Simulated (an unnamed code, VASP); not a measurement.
**SnSe2 (1T-SnSe2, 1 layer): VASP beside the unnamed code**

Wanted: the spread between two codes on one cell, functional and k mesh. The structure shown is the start of the unnamed-code relaxation below; VASP solves that cell, so the two are compared at the walk's first step.

Calculated with the unnamed code; plane waves, with VASP 6.6.1 beside it; PBE and PBE with D3(BJ).

### Step 1. The starting structure

The cell holds 3 atoms: 2 Se and 1 Sn. Its edges and angles: a = 3.870 Å, b = 3.870 Å, c = 19.110 Å, α = 90.0°, β = 90.0°, γ = 120.0°. Vacuum lies along c.

### Step 2. The unnamed code: relaxation, PBE

The unnamed code runs on its default PAW (the set named soft_2) files.

The two programs are compared at the cell with which this relaxation starts, whose forces are those of its first step.

File input.yaml:

```yaml
crystal:
  lattice:
    - [3.87, 0.0, 0.0]
    - [-1.935, 3.3515183126, 0.0]
    - [0.0, 0.0, 19.1104890429]
  atoms:
    - { symbol: Se, position: [0.6666666667, 0.3333333333, 0.4447819195] }
    - { symbol: Sn, position: [0.0, 0.0, 0.5] }
    - { symbol: Se, position: [0.3333333333, 0.6666666667, 0.5552180805] }
kpoints:
  mp_grid: { grid: [6, 6, 1] }
hamiltonian:
  xc: pbe
scf:
  occupations: { method: fermi_dirac, width: 0.05 }
  convergence: { dr2_threshold: 1.0e-08 }
efield:
  axis: 3
  dipole_correction: true
  ramp_position: 0.97
  ramp_width: 0.04
relax:
  f_tol: 0.01
  cell: { fix: [c, alpha, beta] }
output:
  write_potential: true
  write_density: true
  volumetric_format: npy
```

On the command line:

```sh
$ dft run input.yaml --threads 4 --pin off --max-ram 8192MiB --backend cpu --events-out ev --progress --plain --runs-dir out
```

Numbers of over 12 decimals in the logs are rounded to 6 here.

Log:

```text
Warning: relax.cell: scf.convergence.dr2_threshold = 1e-8 eV is looser than the 3e-10 eV advised for a relaxation that steers and ends on the stress (1e-10 eV for each atom of the cell: 3). What an SCF threshold leaves in a stress goes as its square root, and in the free energy as the threshold itself, and one threshold admits the most on a small cell: [figures from the program's tests cut] Set scf.convergence.dr2_threshold to 3e-10 eV or tighter. The threshold is an SCF's pass mark: one that does not reach it within its budget of iterations ends unconverged, or closes short of it on a stop that the run arms, and scf.convergence.dr2_threshold's page says what that costs each kind of run
Engine: dft, aarch64-unknown-linux-gnu
Pseudopotentials: kind: paw
Pseudopotential: Se, paw, valence charge 16, recommended cutoff 420 eV (normal), Se.paw
Pseudopotential: Sn, paw, valence charge 14, recommended cutoff 420 eV (normal), Sn.paw
Functional definition: PBE
  parameter kappa = 0.804
  parameter beta = 0.066725
  exchange = pbe_x(kappa = kappa, mu = beta*pi^2/3)
  correlation = pbe_c(beta = beta)
Crystal: 3 atoms, lattice volume = 247.870 Å³
Basis set: ecut = 420 eV, 4911 PW (Γ), exchange–correlation on 54×54×256 points (8 copies of the dense FFT grid, shifted against one another)
Bands: 28, of which v1, the nominal top of the filled ones, is band 23 counted from 1 (22 counted from 0)
Symmetry: 6 space group operations
k-points: 7 of 36 (time reversal used)
Non-local potential: Se, projectors of the file, l = 0: 2, l = 1: 2, l = 2: 3, l = 3: 1
Non-local potential: Sn, projectors of the file, l = 0: 2, l = 1: 2, l = 2: 2, l = 3: 2
PAW form: soft (Blöchl's): semilocal exchange-correlation on the pseudo side does not see the compensation charge
PAW one-centre angular grid: Se, 590 points (default); XC on 64 Gauss nodes
PAW one-centre angular grid: Sn, 590 points (default); XC on 64 Gauss nodes
Initial density: superposition of atomic densities (neutral atoms: chi_scale 0, normalization atom), corrected by the library's trained network
Initial wavefunctions: pseudopotential atomic-orbital guess
Functional: x = pbe(κ = 0.804, μ = 0.219515), c = pbe(β = 0.066725)
SCF iter   1: F=—  HF=-16960.511497 eV  |F-HF|=—  |Δ(HF+E_count)|=         —  Δρ=2.02e-3  dr2=1.72e-2  ethr=1.77e-3  p=-0.000 e·Å  D=-1.81e-4 V/Å  ΔV_dip=0.00 eV  dr2_dipole=5.29e-8  V_vac-E_F(+/−)=5.48/5.48 eV  ⟨swp⟩=10.0  Hψ=1119  notcnv=0
efield: sawtooth ramp at fractional position 0.9700 (set: `efield.ramp_position`, or a place that a band, a saddle search or an elastic batch's reference lends), width 0.0400; the density the first Hamiltonian is built on has a dipole p = -0.000 e·Å; the dipole correction subtracts the counter field D = -1.81e-4 V/Å, which shifts the + side's vacuum level by +0.00 eV against the − side's; the planar-averaged density in the ramp window peaks in size at 2.7e-5 e/Å³
preconditioner: auto → Resta (q_TF=auto, 2.061 Å⁻¹)  ε∞=1.5  [insulator: Δε(μ)=0.831 eV  Ē_g=16.990 eV  σ=0.050 eV  W_gap=1.00  n_scr=42 (ndim 8)  ℏωp=12.0 eV  f_vac=0.707  D(μ)=0.00/eV (n_scr^D=0)  ε∞_Penn≈1.5  vacuum switching on, ρ_ref=2.1e-2 e/Å³]
SCF iter   2: F=—  HF=-16960.504456 eV  |F-HF|=—  |Δ(HF+E_count)|=   7.04e-3  Δρ=6.78e-4  dr2=1.06e-3  ethr=3.73e-5  p=-0.000 e·Å  D=-6.16e-5 V/Å  ΔV_dip=0.00 eV  dr2_dipole=5.56e-9  V_vac-E_F(+/−)=5.39/5.39 eV  ⟨swp⟩=3.3  Hψ=493  notcnv=0  defer=6
SCF iter   3: F=—  HF=-16960.504655 eV  |F-HF|=—  |Δ(HF+E_count)|=   1.99e-4  Δρ=2.27e-4  dr2=9.70e-5  ethr=2.29e-6  p=-0.000 e·Å  D=-8.93e-5 V/Å  ΔV_dip=0.00 eV  dr2_dipole=1.08e-7  V_vac-E_F(+/−)=5.39/5.38 eV  ⟨swp⟩=2.9  Hψ=388  notcnv=0  defer=6
SCF iter   4: F=—  HF=-16960.504722 eV  |F-HF|=—  |Δ(HF+E_count)|=   6.71e-5  Δρ=7.56e-5  dr2=2.55e-5  ethr=2.11e-7  p=0.000 e·Å  D=1.60e-4 V/Å  ΔV_dip=-0.00 eV  dr2_dipole=1.09e-6  V_vac-E_F(+/−)=5.40/5.40 eV  ⟨swp⟩=2.3  Hψ=366  notcnv=0  defer=6
SCF iter   5: F=—  HF=-16960.504720 eV  |F-HF|=—  |Δ(HF+E_count)|=   1.46e-6  Δρ=2.66e-5  dr2=8.89e-6  ethr=5.55e-8  p=-0.000 e·Å  D=-2.58e-4 V/Å  ΔV_dip=0.00 eV  dr2_dipole=1.98e-6  V_vac-E_F(+/−)=5.40/5.39 eV  ⟨swp⟩=2.1  Hψ=353  notcnv=0  defer=6
SCF iter   6: F=—  HF=-16960.504761 eV  |F-HF|=—  |Δ(HF+E_count)|=   4.10e-5  Δρ=1.52e-5  dr2=1.79e-6  ethr=1.93e-8  p=0.000 e·Å  D=8.86e-5 V/Å  ΔV_dip=-0.00 eV  dr2_dipole=3.52e-7  V_vac-E_F(+/−)=5.39/5.40 eV  ⟨swp⟩=2.1  Hψ=229  notcnv=0  defer=6
[...]
Initial wavefunctions: pseudopotential atomic-orbital guess (no wavefunctions were taken with the density)
iter 1 solved again at ethr=7.86e-7 eV; its pass at ethr=3.10e-3 eV (dr2=3.61e-4 eV) is discarded
SCF iter   1: F=—  HF=-16963.373032 eV  |F-HF|=—  |Δ(HF+E_count)|=         —  Δρ=7.86e-5  dr2=3.32e-7  ethr=7.86e-7  p=-0.000 e·Å  D=-6.20e-6 V/Å  ΔV_dip=0.00 eV  dr2_dipole=6.65e-10  V_vac-E_F(+/−)=5.65/5.65 eV  ⟨swp⟩=3.0  Hψ=1415  notcnv=0
efield: sawtooth ramp at fractional position 0.9700 (set: `efield.ramp_position`, or a place that a band, a saddle search or an elastic batch's reference lends), width 0.0400; the density the first Hamiltonian is built on has a dipole p = -0.000 e·Å; the dipole correction subtracts the counter field D = -6.20e-6 V/Å, which shifts the + side's vacuum level by +0.00 eV against the − side's; the planar-averaged density in the ramp window peaks in size at 3.0e-6 e/Å³
eigensolver tolerance schedule: the retry pair's looser diagonalisation over-reported the residual by 1086.38 of it (diagonalisation noise at 0.38 of the residual, at the tolerance the schedule requests for it); recorded, not acted on — ethr = c·dr2/N_el stays at c = 1.0e-1
preconditioner: auto → Resta (q_TF=auto, 2.059 Å⁻¹)  ε∞=2.0  [insulator: Δε(μ)=0.804 eV  Ē_g=9.542 eV  σ=0.050 eV  W_gap=1.00  n_scr=42 (ndim 8)  ℏωp=9.4 eV  f_vac=0.662  D(μ)=0.00/eV (n_scr^D=0)  ε∞_Penn≈2.0  vacuum switching on, ρ_ref=6.6e-3 e/Å³]
SCF iter   2: F=—  HF=-16963.374171 eV  |F-HF|=—  |Δ(HF+E_count)|=   1.14e-3  Δρ=3.94e-5  dr2=9.19e-8  ethr=7.23e-10  p=0.000 e·Å  D=1.89e-6 V/Å  ΔV_dip=-0.00 eV  dr2_dipole=1.88e-9  V_vac-E_F(+/−)=5.65/5.65 eV  ⟨swp⟩=4.1  Hψ=498  notcnv=0
SCF iter   3: F=—  HF=-16963.374765 eV  |F-HF|=—  |Δ(HF+E_count)|=   5.95e-4  Δρ=6.15e-6  dr2=1.67e-7  ethr=2.00e-10  p=-0.000 e·Å  D=-2.91e-5 V/Å  ΔV_dip=0.00 eV  dr2_dipole=4.98e-8  V_vac-E_F(+/−)=5.65/5.65 eV  ⟨swp⟩=3.3  Hψ=300  notcnv=0  recentre
SCF iter   4: F=—  HF=-16963.374792 eV  |F-HF|=—  |Δ(HF+E_count)|=   2.68e-5  Δρ=2.34e-6  dr2=2.58e-8  ethr=2.00e-10  p=0.000 e·Å  D=6.93e-6 V/Å  ΔV_dip=-0.00 eV  dr2_dipole=7.47e-9  V_vac-E_F(+/−)=5.65/5.65 eV  ⟨swp⟩=2.3  Hψ=225  notcnv=0
SCF iter   5: F=-16963.374800 eV  HF=-16963.374800 eV  |F-HF|=4.77e-8  |Δ(HF+E_count)|=   8.25e-6  Δρ=3.67e-7  dr2=3.62e-10  ethr=2.17e-11  p=-0.000 e·Å  D=-3.31e-6 V/Å  ΔV_dip=0.00 eV  dr2_dipole=2.64e-12  V_vac-E_F(+/−)=5.65/5.65 eV  ⟨swp⟩=9.1  Hψ=1236  notcnv=0
SCF 7 converged in 5 iterations: F = -16963.374800 eV  dr2 = 3.62e-10
relax step   7: F+E_penalty+E_count = -16963.37480034 eV  Δ(F+E_penalty+E_count) = -3.671e-5 eV  max|allowed force component| = 4.225e-3 eV/Å  Δτ_max = 0.0000 Å  P = -0.034 GPa  Ω = 248.690 Å³  fix = [c, alpha, beta]  reactions: c -0.009 GPa  stress off target by 4.68e-2 GPa on what of the cell is left free  SCF on the basis re-selected at this cell (its energy is not comparable with the rows above)  (5 SCF iters)
basis re-selected at this cell: Δ(F+E_penalty+E_count) = -3.671e-5 eV, ΔP = -0.008 GPa vs the last step (what re-selecting the basis moved, of the pressure what is left beyond the Pulay correction that the steps carried, after the strain that the cell walked since its last selection, with what the two solves' SCF thresholds leave and, on support functions, any second-order correction that the steps lacked; it is no m [...]
WARN: The input density's exchange-correlation potential varies sharply where the density is thin. Do not read a vacuum level from v_tot or v_xc, or from such a field of the output density. On a cell that repeats whose density bears no net charge and no dipole along the vacuum's axis use v_es (v_loc + v_h of the components); under efield.dipole_correction with no amplitude use v_es + v_field, which holds any external [...]
SCF converged after 5 iterations
Free energy (F): -16963.374800 eV
Harris-Foulkes:  -16963.374800 eV  (|F-HF|=4.77e-8)
Internal energy: -16963.374728 eV  (E = F + TS)
E sigma→0 (E₀):  -16963.374764 eV
Entropy (-TS):   -0.000073 eV (-0.024 meV/atom)
Fermi energy:    -1.287329 eV
Dipole field:    D = -0.000001 V/Å  (p = -0.000002 e·Å, saw-weighted, corrected)
Work function:   Φ+ = 5.6467 eV   Φ− = 5.6467 eV
Levels:          The Fermi level and band energies are counted from a zero that moves with the ramp; work functions are not
--- Per-component energies (eV) ---
  E_band       = -1298.945943
  E_kinetic    = 422.903030
  E_local      = -31705.619745  (includes V_loc(G=0)·N_el)
  E_nonlocal   = -1222.413121
  E_hartree    = 15710.538753
  E_xc         = -588.732518
  E_vxc        = -289.806007  (∫ρ·V_xc dr)
  E_paw        = -7963.823596  (= ΣΔE_a)
  E_vpaw       = 74.911114  (= ΣTr[D̂ρ^β])
  E_aug_tail   = -0.001195  (compensation charges beyond the density's cutoff)
  E_efield     = 0.000000  (sawtooth field / dipole correction)
  E_vefield    = 0.000012  (∫n·V_field dr)
  E_ewald      = 8383.773665
  E_smearing   = -0.000073  (= −TS)
  E_closure    = 0.000000  (closes the sum)
  Σ components = -16963.374800   (vs F -16963.374800, Δ=0.00e0)
--- Forces (eV/Å), atoms counted from 1 ---
  atom   1  Se    -0.00000000    -0.00000000     0.00422271
  atom   2  Sn    -0.00000000    -0.00000000     0.00000232
  atom   3  Se     0.00000000     0.00000000    -0.00422526
  max |Σ_I F_I| component: 2.27e-7 eV/Å
--- Stress (GPa, compression-positive) ---
       -0.046825      -0.000000      -0.000000
       -0.000000      -0.046825      -0.000000
        0.000000      -0.000000      -0.008668
  P = ⅓ Tr σ = -0.0341 GPa (-0.341 kbar)
--- Band table (eV; the first three rows and the last of 7) ---
  k-point 0: bands = [... 19 lower, -2.1668, -2.1668, -1.7873, -1.7873, -0.2116, 1.3361, 2.8595, 2.8595, ... 1 higher]
  k-point 1: bands = [... 19 lower, -2.8771, -2.8063, -2.5447, -1.7088, 0.4479, 2.1082, 3.1647, 3.3866, ... 1 higher]
  k-point 2: bands = [... 19 lower, -3.8194, -3.5559, -2.3475, -1.8946, -0.4094, 2.4557, 3.7487, 3.9573, ... 1 higher]
  k-point 6: bands = [... 19 lower, -5.1891, -4.8106, -2.4608, -2.4607, 0.1172, 3.5893, 3.5893, 4.8311, ... 1 higher]
--- Relaxed structure (6 steps of the walk, 6 accepted, 1 SCFs on fresh bases) ---
  F+E_penalty+E_count = -16963.37480034 eV   max|allowed force component| = 4.225e-3 eV/Å   (the final SCF, on the basis selected at the relaxed cell)
  cell:  # Å, volume = 248.6902 Å³
    - [3.876396, 2.3669999380971036e-19, 0]
    - [-1.938198, 3.357057, 0]
    - [0, 0, 19.1104890429]
  atoms:
    - { symbol: Se, position: [0.666667, 0.333333, 0.416687] }
    - { symbol: Sn, position: [0, 0, 0.500000] }
    - { symbol: Se, position: [0.333333, 0.666667, 0.583313] }
```

Elapsed: 8.7 s, on 4 threads of Arm Neoverse V1, shared host; peak memory 0.54 GiB.

### Step 3. VASP: single point, PBE, start cell

The same cell, functional, mesh and smearing now go to VASP, with its own data sets.

Lines of VASP's logs that name or quote its potential files are left out.

File INCAR:

```
SYSTEM = SnSe2
PREC = Accurate
ENCUT = 400
EDIFF = 1E-06
NELM = 120
ISMEAR = -1
SIGMA = 0.05
LREAL = .FALSE.
ALGO = Normal
GGA = PE
NBANDS = 19
LORBIT = 11
LWAVE = .FALSE.
LCHARG = .FALSE.
ISIF = 2
LDIPOL = .TRUE.
IDIPOL = 3
DIPOL = 0.5 0.5 0.5
LVHAR = .TRUE.
LASPH = .TRUE.
GGA_COMPAT = .FALSE.
EFERMI = MIDGAP
NELMDL = -8
KPAR = 2
```

File POSCAR:

```
SnSe2
1.0
    3.8700000000      0.0000000000      0.0000000000
   -1.9350000000      3.3515180000      0.0000000000
    0.0000000000      0.0000000000     19.1104890000
Se Sn
2 1
Direct
    0.6666667164      0.3333334328      0.4447819205
    0.3333334328      0.6666668656      0.5552180795
    0.0000000000      0.0000000000      0.5000000262
```

File KPOINTS:

```
Automatic mesh
0
Gamma
6 6 1
0 0 0
```

Potentials, in the order of the species: Se and Sn_d (PBE family, release 64).

On the command line:

```sh
$ mpirun -np 2 vasp_std
```

Log:

```text
[banner, memory and clock lines left out]
running    2 mpi-ranks, on    1 nodes
 distrk:  each k-point on    1 cores,    2 groups
 distr:  one band on    1 cores,    1 groups

 POSCAR found type information on POSCAR SeSn
 POSCAR found :  2 types and       3 ions
 LDA part: xc-table for (Slater+PW92), standard interpolation
 POSCAR, INCAR and KPOINTS ok, starting setup
 FFT: planning ... GRIDC
 FFT: planning ... GRID_SOFT
 FFT: planning ... GRID
 WAVECAR not read
 entering main loop
       N       E                     dE             d eps       ncg     rms          rms(c)
DAV:   1     0.182755823538E+03    0.18276E+03   -0.10243E+04   306   0.928E+02
DAV:   2     0.999598831420E+01   -0.17276E+03   -0.16807E+03   341   0.229E+02
DAV:   3    -0.889417769832E+01   -0.18890E+02   -0.18812E+02   342   0.949E+01
DAV:   4    -0.944206243797E+01   -0.54788E+00   -0.54713E+00   353   0.177E+01
DAV:   5    -0.945490201636E+01   -0.12840E-01   -0.12838E-01   387   0.258E+00
DAV:   6    -0.945538436406E+01   -0.48235E-03   -0.48235E-03   381   0.428E-01
DAV:   7    -0.945538952171E+01   -0.51577E-05   -0.51582E-05   398   0.425E-02
DAV:   8    -0.945538966917E+01   -0.14747E-06   -0.14702E-06   363   0.700E-03    0.746E+00
DAV:   9    -0.903651039151E+01    0.41888E+00   -0.69620E-01   371   0.981E+00    0.472E+00
DAV:  10    -0.897527969428E+01    0.61231E-01   -0.52108E-01   358   0.548E+00    0.751E-01
DAV:  11    -0.896434697140E+01    0.10933E-01   -0.84561E-02   330   0.345E+00    0.298E-01
DAV:  12    -0.896479434143E+01   -0.44737E-03   -0.41601E-03   318   0.494E-01    0.103E-01
DAV:  13    -0.896479333262E+01    0.10088E-05   -0.70937E-04   374   0.382E-01    0.602E-02
DAV:  14    -0.896486853462E+01   -0.75202E-04   -0.18948E-04   296   0.109E-01    0.211E-02
DAV:  15    -0.896489831130E+01   -0.29777E-04   -0.14809E-05   373   0.335E-02    0.110E-02
DAV:  16    -0.896501712613E+01   -0.11881E-03   -0.23203E-05   289   0.366E-02    0.992E-03
DAV:  17    -0.896502592578E+01   -0.87996E-05   -0.95051E-07   302   0.682E-03    0.791E-03
DAV:  18    -0.896509008724E+01   -0.64161E-04   -0.10909E-05   270   0.209E-02    0.812E-03
DAV:  19    -0.896509094964E+01   -0.86240E-06   -0.76889E-07   290   0.516E-03
   1 F= -.89650909E+01 E0= -.89650696E+01  d E =-.427318E-04
```

Parts of OUTCAR (step 3):

```text
ion  position               nearest neighbor table
   1  0.667  0.333  0.445-   3 2.47   3 2.47   3 2.47
   2  0.333  0.667  0.555-   3 2.47   3 2.47   3 2.47
   3  0.000  0.000  0.500-   2 2.47   2 2.47   1 2.47   2 2.47   1 2.47   1 2.47

  LATTYP: Found a hexagonal cell.
 ALAT       =     3.8700000000
 C/A-ratio  =     4.9381108527

 Subroutine GETGRP returns: Found 12 space group operations
 (whereof 12 operations were pure point group operations)

The static configuration has the point symmetry D_3d.

 Found      7 irreducible k-points:

   k-points           NKPTS =      7   k-points in BZ     NKDIM =      7   number of bands    NBANDS=     19

   dimension x,y,z NGX =    28 NGY =   28 NGZ =  126
   dimension x,y,z NGXF=    56 NGYF=   56 NGZF=  252

   ENCUT  =  400.0 eV  29.40 Ry    5.42 a.u.   6.31  6.31 31.16*2*pi/ulx,y,z

   NELECT =      26.0000    total number of electrons

 k-points in reciprocal lattice and weights: Automatic mesh
   0.00000000  0.00000000  0.00000000       0.028
   0.16666667  0.00000000  0.00000000       0.167
   0.33333333  0.00000000  0.00000000       0.167
   0.50000000  0.00000000  0.00000000       0.083
   0.16666667  0.16666667  0.00000000       0.167
   0.33333333  0.16666667  0.00000000       0.333
   0.33333333  0.33333333  0.00000000       0.056

 dipolmoment           0.000000      0.000000     -0.000003 electrons x Angstroem

 average (electrostatic) potential at core
       1 -60.3402       2 -60.3402       3-109.8025

 E-fermi :  -2.2555

 k-point     1 :       0.0000    0.0000    0.0000
  band No.  band energies     occupation
    ...
      9      -4.9314      2.00000
     10      -4.9314      2.00000
     11      -4.4717      2.00000
     12      -4.4717      2.00000
     13      -3.5475      2.00000
     14      -1.8986      0.00159
     15       0.0241      0.00000
     16       1.6099      0.00000
     17       1.6099      0.00000
     18       2.5668      0.00000
    ...

 k-point     2 :       0.1667    0.0000    0.0000
  band No.  band energies     occupation
    ...
      9      -6.3784      2.00000
     10      -6.1451      2.00000
     11      -4.8419      2.00000
     12      -3.5332      2.00000
     13      -2.7968      1.99996
     14      -0.5809      0.00000
     15       0.5149      0.00000
     16       1.7991      0.00000
     17       2.2633      0.00000
     18       2.7567      0.00000
    ...

 k-point     3 :       0.3333    0.0000    0.0000
  band No.  band energies     occupation
    ...
      9      -7.3857      2.00000
     10      -7.1882      2.00000
     11      -4.7596      2.00000
     12      -3.2310      2.00000
     13      -3.1437      2.00000
     14      -0.6571      0.00000
     15       1.2666      0.00000
     16       3.4836      0.00000
     17       3.9560      0.00000
     18       4.1068      0.00000
    ...

  Total       15.5166270     15.5166241     11.1291234      0.0000000      0.0000000     -0.0000000
  in kB      100.2959930    100.2959743     71.9361544      0.0000000      0.0000000     -0.0000000
  external PRESSURE =      90.8427072 kB  Pullay stress =       0.0000000 kB

  energy-cutoff  :      400.00
  volume of cell :      247.87
      direct lattice vectors                 reciprocal lattice vectors
     3.870000000  0.000000000  0.000000000     0.258397933  0.149186130  0.000000000
    -1.935000000  3.351518000  0.000000000     0.000000000  0.298372260  0.000000000
     0.000000000  0.000000000 19.110489000     0.000000000  0.000000000  0.052327285

 POSITION                                       TOTAL-FORCE (eV/Angst)
 -----------------------------------------------------------------------------------
      1.93500      1.11717      8.50000        -0.000000      0.000000     -5.287021
      0.00000      2.23435     10.61049         0.000000     -0.000000      5.287021
      0.00000      0.00000      9.55525        -0.000000     -0.000000      0.000000
 -----------------------------------------------------------------------------------
    total drift:                                0.000000     -0.000280     -0.000557

  FREE ENERGIE OF THE ION-ELECTRON SYSTEM (eV)
  ---------------------------------------------------
  free  energy   TOTEN  =        -8.9650909496 eV

  energy  without entropy=       -8.9650482179  energy(sigma->0) =       -8.96506958

 vacuum level on the upper side and lower side of the slab         3.144         3.144

 total charge
# of ion       s       p       d       tot
------------------------------------------
    1        1.477   2.507   0.054   4.039
    2        1.477   2.507   0.054   4.039
    3        1.050   1.321  10.269  12.640
--------------------------------------------------
tot          4.005   6.336  10.378  20.718

[... 3 further parts left out ...]
```

### Step 4. Side by side

Known differences besides the potentials themselves: the data sets hold 46 valence electrons in the unnamed code (on its default PAW (the set named soft_2) files) and 26 in VASP; the cutoff is 420 eV in the unnamed code and 400 eV in VASP. Total energies have different zeros and are not compared.

Forces (eV/Å; atoms numbered as in POSCAR):

| atom | unnamed code x, y, z | VASP x, y, z |
| --- | --- | --- |
| Se1 | 0.000, 0.000, -5.268 | 0.000, 0.000, -5.287 |
| Se2 | 0.000, 0.000, 5.268 | 0.000, 0.000, 5.287 |
| Sn3 | 0.000, 0.000, 0.000 | 0.000, 0.000, 0.000 |

The forces differ by 8.9 meV/Å r.m.s., which is 0.4 % of the r.m.s. force of 2.492 eV/Å (both taken over all components). Where the cell holds vacuum, a pressure given here is an average over it and none of the material.

(Continued in part 2 of 2.)

[Lines on the potential files, build, host, timing and source positions are cut from VASP's logs without a mark.]

[Logs are printed without paths, hosts, clocks, repeated set-up lines and the standing remarks that a program may print on its own settings, such as how far it seeks lower states.]

[Hosts, paths, dates, database ids (printed as entryN), source tags and the programs' standing remarks are cut or masked in the printed files.]

[VASP runs that did not converge can be left out without a line of their own.]
